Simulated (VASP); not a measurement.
Level of theory: rev-vdW-DF2, VASP's PBE PAW potentials (set 64) (plane waves; VASP 6.6.1).

Input for VASP

**POSCAR**
```
V
1
   -1.4863271987     1.4863271987     1.4863271987
    1.4863271987    -1.4863271987     1.4863271987
    1.4863271987     1.4863271987    -1.4863271987
V
1
Direct
  0.0000000000   0.0000000000   0.0000000000
```

### KPOINTS
```
k-points along high-symmetry lines
15
Line-mode
Reciprocal
  0.000000   0.000000   0.000000 ! GAMMA
  0.500000  -0.500000   0.500000 ! H

  0.500000  -0.500000   0.500000 ! H
  0.000000   0.000000   0.500000 ! N

  0.000000   0.000000   0.500000 ! N
  0.000000   0.000000   0.000000 ! GAMMA

  0.000000   0.000000   0.000000 ! GAMMA
  0.250000   0.250000   0.250000 ! P

  0.250000   0.250000   0.250000 ! P
  0.500000  -0.500000   0.500000 ! H

  0.250000   0.250000   0.250000 ! P
  0.000000   0.000000   0.500000 ! N
```

**INCAR**
```
# general
SYSTEM    =  V
PREC      =  Accurate
ENCUT     =  520
LREAL     =  .FALSE.   # projection in real space or not
LASPH     =  .TRUE.   # aspherical one-centre terms
ICHARG    =  11   # fixed density

# electronic loop
EDIFF     =  1E-7   # SCF stop (eV)
NELM      =  100
ALGO      =  Normal
LMAXMIX   =  4

# smearing
ISMEAR    =  0   # Gaussian
SIGMA     =  0.05   # width (eV)

# functional
GGA       =  MK
LUSE_VDW  =  .TRUE.
AGGAC     =  0.0
PARAM1    =  0.1234568
PARAM2    =  0.7114
ZAB_VDW   =  -1.8867

# output
LWAVE     =  .FALSE.
LCHARG    =  .FALSE.
LORBIT    =  11
```

POTCAR, in this order: V_sv (PBE.64 set). Program: vasp_std. Read from the step before: CHGCAR.

Output of the run:

**OSZICAR**
```
       N       E                     dE             d eps       ncg     rms          rms(c)
DAV:   1     0.905667888971E+02    0.90567E+02   -0.74964E+03  1800   0.145E+03
DAV:   2    -0.580800957820E+01   -0.96375E+02   -0.94063E+02  1852   0.372E+02
DAV:   3    -0.720363473293E+01   -0.13956E+01   -0.13732E+01  1866   0.531E+01
DAV:   4    -0.721253018360E+01   -0.88955E-02   -0.88916E-02  1880   0.433E+00
DAV:   5    -0.721263761946E+01   -0.10744E-03   -0.10744E-03  1864   0.474E-01
DAV:   6    -0.721264023798E+01   -0.26185E-05   -0.26192E-05  1860   0.679E-02
DAV:   7    -0.721264032431E+01   -0.86323E-07   -0.85334E-07  1786   0.109E-02
   1 F= -.72126403E+01 E0= -.72088546E+01  d E =-.757146E-02
```

OUTCAR:
```
 val. band max:       10.2916361779   @ k =   0.0000   0.0000   0.0357

 cond. band min:      10.2958154277   @ k =   0.0000   0.0000   0.0000



 k-point     1 :       0.0000    0.0000    0.0000
  band No.  band energies     occupation
      1     -53.5718      2.00000
      2     -26.9536      2.00000
      3     -26.9536      2.00000
      4     -26.9536      2.00000
      5       3.3132      2.00000
      6      10.2958      0.98512
      7      10.2958      0.98512
      8      10.2958      0.98510
      9      12.3769      0.00000
     10      12.3769      0.00000

 k-point     2 :       0.0357   -0.0357    0.0357
  band No.  band energies     occupation
      1     -53.5663      2.00000
      2     -26.9716      2.00000
      3     -26.9614      2.00000
      4     -26.9614      2.00000
      5       3.4194      2.00000
      6      10.2885      1.14883
      7      10.2885      1.14880
      8      10.3337      0.27539
      9      12.2909      0.00000
     10      12.4090      0.00000

 k-point     3 :       0.0714   -0.0714    0.0714
  band No.  band energies     occupation
      1     -53.5503      2.00000
      2     -27.0233      2.00000
      3     -26.9846      2.00000
      4     -26.9846      2.00000
      5       3.7312      2.00000
      6      10.2728      1.47327
      7      10.2728      1.47325
      8      10.4462      0.00002
      9      12.0400      0.00000
     10      12.5014      0.00000

 k-point     4 :       0.1071   -0.1071    0.1071
  band No.  band energies     occupation
      1     -53.5249      2.00000
      2     -27.1017      2.00000
      3     -27.0222      2.00000
      4     -27.0222      2.00000
      5       4.2286      2.00000
      6      10.2650      1.60560
      7      10.2650      1.60559
      8      10.6293      0.00000
      9      11.6443      0.00000
     10      12.6432      0.00000

 k-point     5 :       0.1429   -0.1429    0.1429
  band No.  band energies     occupation
...
```

The density is held fixed in this step, so its total energy and stress have no physical meaning. The occupations, and the Fermi level behind them, come from the k-points on the lines alone, not from a mesh over the whole zone, so they aren't reliable. The band edges printed at the top aren't a gap: V is a metal.

The compound is V in the bcc structure. It was relaxed first, which changed the volume by -6 %. The run is not spin-polarised, so no magnetic state was tried.
